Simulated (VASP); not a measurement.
Level of theory: rev-vdW-DF2, VASP's PBE PAW potentials (set 64) (plane waves; VASP).

The input files of a VASP run:

**KPOINTS**
```
K-points
0
G
 15 15 15
0 0 0
```

POSCAR:
```
VN
1
    0.0000000000     2.0505644341     2.0505644341
    2.0505644341     0.0000000000     2.0505644341
    2.0505644341     2.0505644341     0.0000000000
V N
1 1
Direct
  0.0000000000   0.0000000000   0.0000000000
  0.5000000000   0.5000000000   0.5000000000
```

INCAR:
```
! general
SYSTEM  =VN
PREC    =Accurate
ENCUT   =520
LREAL   =F   ! projection in real space or not
LASPH   =T

! electronic loop
EDIFF   =1E-7   ! SCF stop (eV)
NELM    =100
ALGO    =Normal
LMAXMIX =4   ! l cut-off of mixed one-centre charges

! smearing
ISMEAR  =1   ! Methfessel-Paxton
SIGMA   =0.1

! functional
GGA     =MK
LUSE_VDW=T
AGGAC   =0.0
PARAM1  =0.1234568
PARAM2  =0.7114
ZAB_VDW =-1.8867

! ions
ISIF    =2

! output
LWAVE   =F
LCHARG  =F
```

POTCAR, in this order: V_sv N (PBE.64 set). Program: vasp_std.

What VASP printed:

OSZICAR:
```
       N       E                     dE             d eps       ncg     rms          rms(c)
DAV:   1     0.153604527042E+03    0.15360E+03   -0.10113E+04  3120   0.158E+03
DAV:   2    -0.135677566898E+02   -0.16717E+03   -0.16211E+03  3375   0.428E+02
DAV:   3    -0.209621595307E+02   -0.73944E+01   -0.73017E+01  3390   0.932E+01
DAV:   4    -0.210660567560E+02   -0.10390E+00   -0.10327E+00  3610   0.106E+01
DAV:   5    -0.210671625333E+02   -0.11058E-02   -0.11053E-02  3420   0.103E+00    0.308E+01
DAV:   6    -0.168938222490E+02    0.41733E+01   -0.32472E+01  3911   0.735E+01    0.988E+00
DAV:   7    -0.158778023058E+02    0.10160E+01   -0.84630E+00  3611   0.372E+01    0.101E+01
DAV:   8    -0.157516789165E+02    0.12612E+00   -0.83902E-01  3337   0.139E+01    0.132E+00
DAV:   9    -0.157290855226E+02    0.22593E-01   -0.63569E-02  3409   0.384E+00    0.342E-01
DAV:  10    -0.157282505967E+02    0.83493E-03   -0.55691E-03  3275   0.958E-01    0.319E-01
DAV:  11    -0.157280122260E+02    0.23837E-03   -0.16564E-03  3150   0.540E-01    0.133E-01
DAV:  12    -0.157279973214E+02    0.14905E-04   -0.36407E-04  3155   0.255E-01    0.597E-02
DAV:  13    -0.157279868427E+02    0.10479E-04   -0.37783E-05  3145   0.850E-02    0.963E-03
DAV:  14    -0.157279867486E+02    0.94115E-07   -0.94872E-07  3517   0.127E-02
   1 F= -.15727987E+02 E0= -.15727595E+02  d E =-.117569E-02
```

### OUTCAR
```
------------------------ aborting loop because EDIFF is reached ----------------------------------------
  FORCE on cell =-STRESS in cart. coord.  units (eV):
  Direction    XX          YY          ZZ          XY          YZ          ZX
  --------------------------------------------------------------------------------------
  Total       -0.0227958     -0.0227958     -0.0227958     -0.0000000     -0.0000000     -0.0000000
  in kB       -2.1179516     -2.1179516     -2.1179516     -0.0000000     -0.0000000     -0.0000000
  external PRESSURE =      -2.1179516 kB  Pullay stress =       0.0000000 kB
  volume of cell :       17.24
      direct lattice vectors                 reciprocal lattice vectors
     0.000000000  2.050564434  2.050564434    -0.243835303  0.243835303  0.243835303
     2.050564434  0.000000000  2.050564434     0.243835303 -0.243835303  0.243835303
     2.050564434  2.050564434  0.000000000     0.243835303  0.243835303 -0.243835303
  FREE ENERGIE OF THE ION-ELECTRON SYSTEM (eV)
  ---------------------------------------------------
  free  energy   TOTEN  =       -15.7279867486 eV

  energy  without entropy=      -15.7268110612  energy(sigma->0) =      -15.72759485
```
(Selected blocks of OUTCAR.)

**OUTCAR**
```
 val. band max:       12.0184224738   @ k =  -0.4000   0.2667   0.1333

 cond. band min:      12.0275741474   @ k =  -0.3333   0.3333   0.1333


 Fermi energy:        12.0233529194

 k-point     1 :       0.0000    0.0000    0.0000
  band No.  band energies     occupation
      1     -53.1693      2.00000
      2     -26.9208      2.00000
      3     -26.9208      2.00000
      4     -26.9208      2.00000
      5      -5.9325      2.00000
      6       9.8068      2.00000
      7       9.8068      2.00000
      8       9.8068      2.00000
      9      10.4755      2.00000
     10      10.4755      2.00000
     11      10.4755      2.00000
     12      11.5792      2.00000
     13      11.5792      2.00000

 k-point     2 :       0.0667    0.0000    0.0000
  band No.  band energies     occupation
      1     -53.1659      2.00000
      2     -26.9443      2.00000
      3     -26.9229      2.00000
      4     -26.9229      2.00000
      5      -5.8395      2.00000
      6       9.1391      2.00000
      7       9.2719      2.00000
      8       9.2719      2.00000
      9      10.6274      2.00000
     10      10.6274      2.00000
     11      10.8938      2.00000
     12      12.1019      0.02763
     13      12.1019      0.02761

 k-point     3 :       0.1333    0.0000    0.0000
  band No.  band energies     occupation
      1     -53.1562      2.00000
      2     -27.0101      2.00000
      3     -26.9290      2.00000
      4     -26.9290      2.00000
      5      -5.5686      2.00000
      6       8.0359      2.00000
      7       8.4303      2.00000
      8       8.4303      2.00000
      9      10.8749      2.00000
     10      10.8749      2.00000
     11      11.3528      2.00000
     12      13.0997     -0.00000
     13      13.0997     -0.00000

 k-point     4 :       0.2000    0.0000    0.0000
  band No.  band energies     occupation
      1     -53.1419      2.00000
      2     -27.1058      2.00000
      3     -26.9380      2.00000
...
```

The compound is VN in the rock salt structure, which distorts at low temperature. It was relaxed first. The run is not spin-polarised, so no magnetic state was tried. VASP warned that the highest band is occupied, so more bands are needed.
